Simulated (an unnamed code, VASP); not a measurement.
**GeF (F-GeGe-F chair, 1 layer) in two plane-wave programs**

Wanted: the spread between two codes on one cell, functional and k mesh. Of the first pair: The structure shown is the start of the unnamed-code relaxation below; VASP solves that cell, so the two are compared at the walk's first step.

Method: plane waves, with VASP 6.6.1 beside it; PBE, in the unnamed code.

**1. Starting point**

The cell holds 4 atoms: 2 F and 2 Ge. Its edges and angles: a = 3.960 Å, b = 3.960 Å, c = 26.340 Å, α = 90.0°, β = 90.0°, γ = 120.0°. Vacuum lies along c.

As a file:

```cif
data_structure
_symmetry_space_group_name_H-M 'P 1'
_symmetry_Int_Tables_number 1
_cell_length_a 3.9600
_cell_length_b 3.9600
_cell_length_c 26.3400
_cell_angle_alpha 90.000
_cell_angle_beta 90.000
_cell_angle_gamma 120.000
_cell_volume 357.71
loop_
_atom_site_label
_atom_site_type_symbol
_atom_site_fract_x
_atom_site_fract_y
_atom_site_fract_z
_atom_site_occupancy
F1 F 0.66667 0.33333 0.41762 1
F2 F 0.33333 0.66667 0.58238 1
Ge3 Ge 0.66667 0.33333 0.48481 1
Ge4 Ge 0.33333 0.66667 0.51519 1
```

**2. The unnamed code: relaxation, PBE**

The unnamed code runs on its default PAW (the set named soft_2) files.

The two programs are compared at the cell with which this relaxation starts, whose forces are those of its first step.

input.yaml

```yaml
crystal:
  lattice:
    - [3.96, 0.0, 0.0]
    - [-1.98, 3.429460599, 0.0]
    - [0.0, 0.0, 26.34]
  atoms:
    - { symbol: F, position: [0.6666666667, 0.3333333333, 0.4176157935] }
    - { symbol: Ge, position: [0.6666666667, 0.3333333333, 0.4848139711] }
    - { symbol: Ge, position: [0.3333333333, 0.6666666667, 0.5151860289] }
    - { symbol: F, position: [0.3333333333, 0.6666666667, 0.5823842065] }
kpoints:
  mp_grid: { grid: [12, 12, 1] }
hamiltonian:
  xc: pbe
scf:
  occupations: { method: fermi_dirac, width: 0.05 }
  convergence: { dr2_threshold: 1.0e-08 }
efield:
  axis: 3
  dipole_correction: true
  ramp_position: 0.97
  ramp_width: 0.04
relax:
  f_tol: 0.01
  cell: { fix: [c, alpha, beta] }
output:
  write_potential: true
  write_density: true
  volumetric_format: npy
```

Run with:

```bash
dft run input.yaml --threads 4 --pin off --max-ram 8192MiB --backend cpu --events-out ev --progress --plain --runs-dir out
```

Numbers of over 12 decimals in the logs are rounded to 6 here.

The log of the run:

```text
Warning: relax.cell: scf.convergence.dr2_threshold = 1e-8 eV is looser than the 4e-10 eV advised for a relaxation that steers and ends on the stress (1e-10 eV for each atom of the cell: 4). What an SCF threshold leaves in a stress goes as its square root, and in the free energy as the threshold itself, and one threshold admits the most on a small cell: [figures from the program's tests cut] Set scf.convergence.dr2_threshold to 4e-10 eV or tighter. The threshold is an SCF's pass mark: one that does not reach it within its budget of iterations ends unconverged, or closes short of it on a stop that the run arms, and scf.convergence.dr2_threshold's page says what that costs each kind of run
Engine: dft, aarch64-unknown-linux-gnu
Pseudopotentials: kind: paw
Pseudopotential: F, paw, valence charge 7, recommended cutoff 420 eV (normal), F.paw
Pseudopotential: Ge, paw, valence charge 14, recommended cutoff 420 eV (normal), Ge.paw
Functional definition: PBE
  parameter kappa = 0.804
  parameter beta = 0.066725
  exchange = pbe_x(kappa = kappa, mu = beta*pi^2/3)
  correlation = pbe_c(beta = beta)
Crystal: 4 atoms, lattice volume = 357.715 Å³
Basis set: ecut = 420 eV, 7085 PW (Γ), exchange–correlation on 54×54×360 points (8 copies of the dense FFT grid, shifted against one another)
Bands: 26, of which v1, the nominal top of the filled ones, is band 21 counted from 1 (20 counted from 0)
Symmetry: 6 space group operations
k-points: 19 of 144 (time reversal used)
Non-local potential: F, projectors of the file, l = 0: 2, l = 1: 2, l = 2: 1
Non-local potential: Ge, projectors of the file, l = 0: 2, l = 1: 2, l = 2: 3, l = 3: 1
PAW form: soft (Blöchl's): semilocal exchange-correlation on the pseudo side does not see the compensation charge
PAW one-centre angular grid: F, 110 points (default); XC on 64 Gauss nodes
PAW one-centre angular grid: Ge, 590 points (default); XC on 64 Gauss nodes
Initial density: superposition of atomic densities (neutral atoms: chi_scale 0, normalization atom), corrected by the library's trained network
Initial wavefunctions: pseudopotential atomic-orbital guess
Functional: x = pbe(κ = 0.804, μ = 0.219515), c = pbe(β = 0.066725)
SCF iter   1: F=—  HF=-10206.313076 eV  |F-HF|=—  |Δ(HF+E_count)|=         —  Δρ=2.45e-3  dr2=1.68e-2  ethr=1.77e-3  p=-0.000 e·Å  D=-4.00e-6 V/Å  ΔV_dip=0.00 eV  dr2_dipole=2.23e-10  V_vac-E_F(+/−)=6.46/6.46 eV  ⟨swp⟩=7.1  Hψ=2458  notcnv=0
efield: sawtooth ramp at fractional position 0.9700 (set: `efield.ramp_position`, or a place that a band, a saddle search or an elastic batch's reference lends), width 0.0400; the density the first Hamiltonian is built on has a dipole p = -0.000 e·Å; the dipole correction subtracts the counter field D = -4.00e-6 V/Å, which shifts the + side's vacuum level by +0.00 eV against the − side's; the planar-averaged density in the ramp window peaks in size at 5.7e-6 e/Å³
preconditioner: auto → Resta (q_TF=auto, 1.909 Å⁻¹)  ε∞=1.4  [insulator: Δε(μ)=0.833 eV  Ē_g=20.911 eV  σ=0.050 eV  W_gap=1.00  n_scr=46 (ndim 8)  ℏωp=12.7 eV  f_vac=0.775  D(μ)=0.00/eV (n_scr^D=0)  ε∞_Penn≈1.4  vacuum switching on, ρ_ref=3.2e-2 e/Å³]
SCF iter   2: F=—  HF=-10206.310783 eV  |F-HF|=—  |Δ(HF+E_count)|=   2.29e-3  Δρ=1.36e-3  dr2=4.72e-3  ethr=4.01e-5  p=-0.000 e·Å  D=-1.00e-5 V/Å  ΔV_dip=0.00 eV  dr2_dipole=1.43e-9  V_vac-E_F(+/−)=6.39/6.39 eV  ⟨swp⟩=2.2  Hψ=1027  notcnv=0  defer=10
SCF iter   3: F=—  HF=-10206.310663 eV  |F-HF|=—  |Δ(HF+E_count)|=   1.21e-4  Δρ=6.93e-4  dr2=1.24e-3  ethr=1.12e-5  p=0.000 e·Å  D=3.12e-6 V/Å  ΔV_dip=-0.00 eV  dr2_dipole=1.69e-9  V_vac-E_F(+/−)=6.41/6.41 eV  ⟨swp⟩=2.0  Hψ=760  notcnv=0  defer=10
SCF iter   4: F=—  HF=-10206.310970 eV  |F-HF|=—  |Δ(HF+E_count)|=   3.08e-4  Δρ=1.18e-4  dr2=3.83e-5  ethr=2.96e-6  p=-0.000 e·Å  D=-1.14e-5 V/Å  ΔV_dip=0.00 eV  dr2_dipole=1.52e-9  V_vac-E_F(+/−)=6.41/6.41 eV  ⟨swp⟩=2.1  Hψ=678  notcnv=0  defer=10
SCF iter   5: F=—  HF=-10206.311074 eV  |F-HF|=—  |Δ(HF+E_count)|=   1.04e-4  Δρ=2.65e-5  dr2=1.59e-6  ethr=9.11e-8  p=0.000 e·Å  D=1.76e-5 V/Å  ΔV_dip=-0.00 eV  dr2_dipole=1.51e-8  V_vac-E_F(+/−)=6.41/6.42 eV  ⟨swp⟩=3.2  Hψ=953  notcnv=0  defer=10
SCF iter   6: F=—  HF=-10206.311099 eV  |F-HF|=—  |Δ(HF+E_count)|=   2.49e-5  Δρ=1.00e-5  dr2=3.39e-7  ethr=3.80e-9  p=-0.000 e·Å  D=-3.25e-5 V/Å  ΔV_dip=0.00 eV  dr2_dipole=2.52e-8  V_vac-E_F(+/−)=6.42/6.42 eV  ⟨swp⟩=2.0  Hψ=887  notcnv=0  defer=10
[...]
iter 1 solved again at ethr=1.72e-7 eV; its pass at ethr=3.10e-3 eV (dr2=7.24e-5 eV) is discarded
SCF iter   1: F=—  HF=-10206.582094 eV  |F-HF|=—  |Δ(HF+E_count)|=         —  Δρ=4.27e-4  dr2=2.99e-5  ethr=1.72e-7  p=0.000 e·Å  D=7.55e-6 V/Å  ΔV_dip=-0.00 eV  dr2_dipole=1.25e-14  V_vac-E_F(+/−)=7.03/7.03 eV  ⟨swp⟩=3.5  Hψ=3894  notcnv=0
efield: sawtooth ramp at fractional position 0.9700 (set: `efield.ramp_position`, or a place that a band, a saddle search or an elastic batch's reference lends), width 0.0400; the density the first Hamiltonian is built on has a dipole p = 0.000 e·Å; the dipole correction subtracts the counter field D = 7.55e-6 V/Å, which shifts the + side's vacuum level by -0.00 eV against the − side's; the planar-averaged density in the ramp window peaks in size at 1.1e-5 e/Å³
preconditioner: auto → LDOS  [insulator: Δε(μ)=0.869 eV  Ē_g=20.540 eV  σ=0.050 eV  W_gap=0.67  n_scr=56 (ndim 8)  ℏωp=11.8 eV  f_vac=0.792  D(μ)=0.21/eV (n_scr^D=2)  ε∞_Penn≈1.3  β→1.0]
SCF iter   2: F=—  HF=-10206.606266 eV  |F-HF|=—  |Δ(HF+E_count)|=   2.42e-2  Δρ=6.51e-5  dr2=1.03e-5  ethr=7.13e-8  p=0.000 e·Å  D=7.35e-6 V/Å  ΔV_dip=-0.00 eV  dr2_dipole=3.24e-14  V_vac-E_F(+/−)=7.03/7.03 eV  ⟨swp⟩=3.2  Hψ=1169  notcnv=0  defer=1
SCF iter   3: F=—  HF=-10206.606173 eV  |F-HF|=—  |Δ(HF+E_count)|=   9.31e-5  Δρ=4.32e-5  dr2=5.79e-6  ethr=2.45e-8  p=0.000 e·Å  D=7.51e-6 V/Å  ΔV_dip=-0.00 eV  dr2_dipole=4.07e-16  V_vac-E_F(+/−)=7.03/7.03 eV  ⟨swp⟩=2.0  Hψ=711  notcnv=0  defer=1
SCF iter   4: F=—  HF=-10206.606117 eV  |F-HF|=—  |Δ(HF+E_count)|=   5.59e-5  Δρ=4.05e-6  dr2=6.51e-8  ethr=1.38e-8  p=0.000 e·Å  D=7.48e-6 V/Å  ΔV_dip=-0.00 eV  dr2_dipole=7.00e-15  V_vac-E_F(+/−)=7.03/7.03 eV  ⟨swp⟩=2.0  Hψ=645  notcnv=0  defer=1
SCF iter   5: F=—  HF=-10206.606127 eV  |F-HF|=—  |Δ(HF+E_count)|=   1.02e-5  Δρ=1.74e-6  dr2=1.02e-8  ethr=2.38e-11  p=0.000 e·Å  D=7.42e-6 V/Å  ΔV_dip=-0.00 eV  dr2_dipole=1.39e-14  V_vac-E_F(+/−)=7.03/7.03 eV  ⟨swp⟩=13.0  Hψ=3610  notcnv=0
SCF iter   6: F=-10206.606129 eV  HF=-10206.606128 eV  |F-HF|=3.31e-8  |Δ(HF+E_count)|=   1.38e-6  Δρ=2.14e-7  dr2=1.18e-10  ethr=2.38e-11  p=0.000 e·Å  D=7.46e-6 V/Å  ΔV_dip=-0.00 eV  dr2_dipole=4.41e-15  V_vac-E_F(+/−)=7.03/7.03 eV  ⟨swp⟩=9.7  Hψ=3138  notcnv=0
SCF 9 converged in 6 iterations: F = -10206.606129 eV  dr2 = 1.18e-10
  greatest PAW one-centre occupation: 0.998 electrons in one spin orbital (limit 2), on the Ge atom at site 1 (counted from 0), in its partial waves of l = 2
relax step   9: F+E_penalty+E_count = -10206.60612853 eV  Δ(F+E_penalty+E_count) = -8.362e-3 eV  max|allowed force component| = 6.972e-3 eV/Å  Δτ_max = 0.0000 Å  P = +0.015 GPa  Ω = 418.024 Å³  fix = [c, alpha, beta]  reactions: c +0.003 GPa  stress off target by 2.14e-2 GPa on what of the cell is left free  SCF on the basis re-selected at this cell (its energy is not comparable with the rows above)  (6 SCF iters)
basis re-selected at this cell: Δ(F+E_penalty+E_count) = -8.362e-3 eV, ΔP = +0.010 GPa vs the last step (what re-selecting the basis moved, of the pressure what is left beyond the Pulay correction that the steps carried, after the strain that the cell walked since its last selection, with what the two solves' SCF thresholds leave and, on support functions, any second-order correction that the steps lacked; it is no m [...]
WARN: The output density's exchange-correlation potential varies sharply where the density is thin. Do not read a vacuum level from v_tot or v_xc, or from such a field of the output density. On a cell that repeats whose density bears no net charge and no dipole along the vacuum's axis use v_es (v_loc + v_h of the components); under efield.dipole_correction with no amplitude use v_es + v_field, which holds any externa [...]
SCF converged after 6 iterations
Free energy (F): -10206.606129 eV
Harris-Foulkes:  -10206.606128 eV  (|F-HF|=3.31e-8)
Internal energy: -10206.604292 eV  (E = F + TS)
E sigma→0 (E₀):  -10206.605210 eV
Entropy (-TS):   -0.001836 eV (-0.459 meV/atom)
Fermi energy:    -4.885279 eV
Dipole field:    D = 0.000007 V/Å  (p = 0.000017 e·Å, saw-weighted, corrected)
Work function:   Φ+ = 7.0259 eV   Φ− = 7.0261 eV
Levels:          The Fermi level and band energies are counted from a zero that moves with the ramp; work functions are not
--- Per-component energies (eV) ---
  E_band       = -870.368313
  E_kinetic    = 631.250262
  E_local      = -37601.194739  (includes V_loc(G=0)·N_el)
  E_nonlocal   = 983.836984
  E_hartree    = 18101.227132
  E_xc         = -308.130721
  E_vxc        = -330.173388  (∫ρ·V_xc dr)
  E_paw        = -4440.098421  (= ΣΔE_a)
  E_vpaw       = -756.546659  (= ΣTr[D̂ρ^β])
  E_aug_tail   = 0.004771  (compensation charges beyond the density's cutoff)
  E_efield     = 0.000000  (sawtooth field / dipole correction)
  E_vefield    = -0.000082  (∫n·V_field dr)
  E_ewald      = 12426.500440
  E_smearing   = -0.001836  (= −TS)
  E_closure    = -0.000000  (closes the sum)
  Σ components = -10206.606129   (vs F -10206.606129, Δ=0.00e0)
--- Forces (eV/Å), atoms counted from 1 ---
  atom   1  F      0.00000000     0.00000000    -0.00053266
  atom   2  Ge     0.00000000     0.00000000    -0.00697197
  atom   3  Ge     0.00000000    -0.00000000     0.00697127
  atom   4  F      0.00000000    -0.00000000     0.00053331
  max |Σ_I F_I| component: 6.17e-8 eV/Å
--- Stress (GPa, compression-positive) ---
        0.021401       0.000000      -0.000000
        0.000000       0.021401      -0.000000
       -0.000000      -0.000000       0.002618
  P = ⅓ Tr σ = 0.0151 GPa (0.151 kbar)
--- Band table (eV; the first three rows and the last of 19) ---
  k-point 0: bands = [... 17 lower, -8.7418, -8.7418, -5.1251, -4.9210, -4.9210, -2.8887, -0.9656, -0.9656, ... 1 higher]
  k-point 1: bands = [... 17 lower, -8.7418, -8.7344, -6.0295, -5.0278, -4.0500, -2.7852, -0.9969, -0.7170, ... 1 higher]
  k-point 2: bands = [... 17 lower, -8.7427, -8.7154, -6.8931, -5.2746, -3.3937, -2.5428, -0.7655, -0.0528, ... 1 higher]
  k-point 18: bands = [... 17 lower, -8.8428, -8.3977, -8.3977, -6.8947, -0.3959, -0.3959, 0.4621, 0.4621, ... 1 higher]
--- Relaxed structure (7 steps of the walk, 7 accepted, 2 SCFs on fresh bases) ---
  F+E_penalty+E_count = -10206.60612853 eV   max|allowed force component| = 6.972e-3 eV/Å   (the final SCF, on the basis selected at the relaxed cell)
  cell:  # Å, volume = 418.0238 Å³
    - [4.280823, 0.0, 0]
    - [-2.140412, 3.707302, 0]
    - [0, 0, 26.34]
  atoms:
    - { symbol: F, position: [0.666667, 0.333333, 0.421662] }
    - { symbol: Ge, position: [0.666667, 0.333333, 0.488913] }
    - { symbol: Ge, position: [0.333333, 0.666667, 0.511087] }
    - { symbol: F, position: [0.333333, 0.666667, 0.578338] }
```

Elapsed: 30 s, on 4 threads of Arm Neoverse V2, shared host; peak memory 0.74 GiB.

The column dr2 measures how far the density is from self-consistency, as an energy; F and HF (Harris–Foulkes) agree once it is small.

**3. VASP: single point, PBE, start cell, pair 1**

The same cell, functional, mesh and smearing now go to VASP, with its own data sets.

Lines of VASP's logs that name or quote its potential files are left out.

INCAR

```
SYSTEM = GeF
PREC = Accurate
ENCUT = 520
EDIFF = 1E-06
NELM = 120
ISMEAR = -1
SIGMA = 0.05
LREAL = .FALSE.
ALGO = Normal
GGA = PE
NBANDS = 27
LORBIT = 11
LWAVE = .FALSE.
LCHARG = .FALSE.
ISIF = 2
LDIPOL = .TRUE.
IDIPOL = 3
DIPOL = 0.5 0.5 0.5
LVHAR = .TRUE.
LASPH = .TRUE.
GGA_COMPAT = .FALSE.
NELMDL = -8
```

POSCAR

```
GeF
1.0
    3.9600000000      0.0000000000      0.0000000000
   -1.9800000000      3.4294610000      0.0000000000
    0.0000000000      0.0000000000     26.3400000000
F Ge
2 2
Direct
    0.6666667153      0.3333334305      0.4176157935
    0.3333332847      0.6666665695      0.5823842065
    0.6666667153      0.3333334305      0.4848139711
    0.3333332847      0.6666665695      0.5151860289
```

KPOINTS

```
Automatic mesh
0
Gamma
12 12 1
0 0 0
```

Potentials, in the order of the species: F and Ge_d (PBE family, release 64).

Run with:

```bash
mpirun -np 1 vasp_std
```

The log of the run:

```text
[banner, memory and clock lines left out]
running    1 mpi-ranks, on    1 nodes
 distrk:  each k-point on    1 cores,    1 groups
 distr:  one band on    1 cores,    1 groups

 POSCAR found type information on POSCAR F Ge
 POSCAR found :  2 types and       4 ions
 LDA part: xc-table for (Slater+PW92), standard interpolation
 POSCAR, INCAR and KPOINTS ok, starting setup
 FFT: planning ... GRIDC
 FFT: planning ... GRID_SOFT
 FFT: planning ... GRID
 WAVECAR not read
 entering main loop
       N       E                     dE             d eps       ncg     rms          rms(c)
DAV:   1     0.391003549277E+03    0.39100E+03   -0.20352E+04  1211   0.173E+03
DAV:   2     0.493431567107E+02   -0.34166E+03   -0.33290E+03  1351   0.390E+02
DAV:   3    -0.165097552381E+02   -0.65853E+02   -0.65455E+02  1270   0.177E+02
DAV:   4    -0.192447264096E+02   -0.27350E+01   -0.27250E+01  1305   0.450E+01
DAV:   5    -0.193272781122E+02   -0.82552E-01   -0.82516E-01  1466   0.795E+00
DAV:   6    -0.193294093678E+02   -0.21313E-02   -0.21312E-02  1434   0.104E+00
DAV:   7    -0.193294691729E+02   -0.59805E-04   -0.59804E-04  1511   0.155E-01
DAV:   8    -0.193294708101E+02   -0.16373E-05   -0.16373E-05  1445   0.245E-02    0.804E+00
DAV:   9    -0.178141988893E+02    0.15153E+01   -0.57655E+00  1562   0.365E+01    0.374E+00
DAV:  10    -0.178127797779E+02    0.14191E-02   -0.68754E-01  1115   0.581E+00    0.227E+00
DAV:  11    -0.177934985598E+02    0.19281E-01   -0.15946E-01  1707   0.447E+00    0.628E-01
DAV:  12    -0.177888957901E+02    0.46028E-02   -0.37165E-02  1534   0.393E+00    0.151E-01
DAV:  13    -0.177914427811E+02   -0.25470E-02   -0.63072E-03  1125   0.532E-01    0.816E-02
DAV:  14    -0.177922702390E+02   -0.82746E-03   -0.91567E-04  1200   0.240E-01    0.296E-02
[...]
DAV:  18    -0.177930293728E+02   -0.38533E-04   -0.30884E-05  1048   0.752E-02    0.736E-03
DAV:  19    -0.177930516887E+02   -0.22316E-04   -0.11488E-05  1087   0.507E-02    0.321E-03
DAV:  20    -0.177930626985E+02   -0.11010E-04   -0.20519E-06   983   0.181E-02    0.143E-03
DAV:  21    -0.177930798629E+02   -0.17164E-04   -0.14731E-06   859   0.109E-02    0.124E-03
DAV:  22    -0.177930851726E+02   -0.53098E-05   -0.28651E-07   852   0.451E-03    0.379E-04
DAV:  23    -0.177930913556E+02   -0.61830E-05   -0.15608E-07   841   0.396E-03    0.376E-04
DAV:  24    -0.177930937925E+02   -0.24368E-05   -0.36130E-08   791   0.180E-03    0.108E-04
DAV:  25    -0.177930946376E+02   -0.84515E-06   -0.21942E-08   724   0.160E-03
   1 F= -.17793095E+02 E0= -.17793089E+02  d E =-.122182E-04
```

[end of part 1 of 2]

[Lines on the potential files, build, host, timing and source positions are cut from VASP's logs without a mark.]

[Logs are printed without paths, hosts, clocks, repeated set-up lines and the standing remarks that a program may print on its own settings, such as how far it seeks lower states.]

[Hosts, paths, dates, database ids (printed as entryN), source tags and the programs' standing remarks are cut or masked in the printed files.]

[VASP runs that did not converge can be left out without a line of their own.]
